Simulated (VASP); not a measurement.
A convergence study with VASP on CrRh3 (space group Pm-3m): one setting is varied, all else stays as given below, so the limit is that of these other settings.

```
CrRh3
1.0
    3.79055     0.00000     0.00000
    0.00000     3.79055     0.00000
    0.00000     0.00000     3.79055
Cr Rh
1 3
Cartesian
  0.00000   0.00000   0.00000
  0.00000   1.89528   1.89528
  1.89528   0.00000   1.89528
  1.89528   1.89528   0.00000
```

Method: PBEsol GGA, VASP's PBE PAW potentials (set 64) (plane waves; VASP). The tightest run used: 550 eV cut-off, 13×13×13 Monkhorst-Pack mesh, first-order Methfessel-Paxton smearing of 0.10 eV, potentials Cr_pv Rh_pv.

Other spin orders were not tried in this run.

### Question
The settings run are 1×1×1 mesh; 2×2×2 mesh; 3×3×3 mesh; 4×4×4 mesh; 5×5×5 mesh; 6×6×6 mesh; 7×7×7 mesh; 8×8×8 mesh; 9×9×9 mesh; 10×10×10 mesh; 11×11×11 mesh; 12×12×12 mesh; 13×13×13 mesh. From which on does the stress (every component) stay within 0.5 GPa of the tightest run?

### Answer
From 7×7×7 mesh on: it is off by 0.13 there and by no more than 0.5 in any finer run, while 6×6×6 mesh is off by 3.00. The 5×5×5 and 6×6×6 runs ended without a moment, whereas all from 7×7×7 on are magnetic, so this jump reflects a change of magnetic state and not the k-point sampling of one state alone.
| setting | E (eV/atom) | pressure (GPa) | moment (μB) | irreducible k-points | difference judged (GPa) |
|---|---|---|---|---|---|
| 1×1×1 mesh | -6.6015 | 44.78 | 1.044 | 1 | 55.05 |
| 2×2×2 mesh | -9.0660 | -16.19 | -1.000 | 1 | 5.92 |
| 3×3×3 mesh | -8.7227 | -9.66 | 0.386 | 4 | 0.61 |
| 4×4×4 mesh | -8.7681 | -10.61 | 0.569 | 4 | 0.33 |
| 5×5×5 mesh | -8.7121 | -13.04 | 0.000 | 10 | 2.77 |
| 6×6×6 mesh | -8.7121 | -13.27 | 0.000 | 10 | 3.00 |
| 7×7×7 mesh | -8.7643 | -10.40 | 1.248 | 20 | 0.13 |
| 8×8×8 mesh | -8.7655 | -10.11 | 1.238 | 20 | 0.16 |
| 9×9×9 mesh | -8.7616 | -10.31 | 1.209 | 35 | 0.04 |
| 10×10×10 mesh | -8.7637 | -10.40 | 1.169 | 35 | 0.12 |
| 11×11×11 mesh | -8.7638 | -10.18 | 1.268 | 56 | 0.09 |
| 12×12×12 mesh | -8.7631 | -10.23 | 1.252 | 56 | 0.04 |
| 13×13×13 mesh | -8.7634 | -10.27 | 1.227 | 84 | 0.00 |

Left out are rungs that failed or repeat a setting and relaxations that didn't move; long series are thinned to 24 rows.

The structure comes from a computed database's CrRh3 entry (Pm-3m); how it stands against other phases isn't given here. The cell was not relaxed at this level.
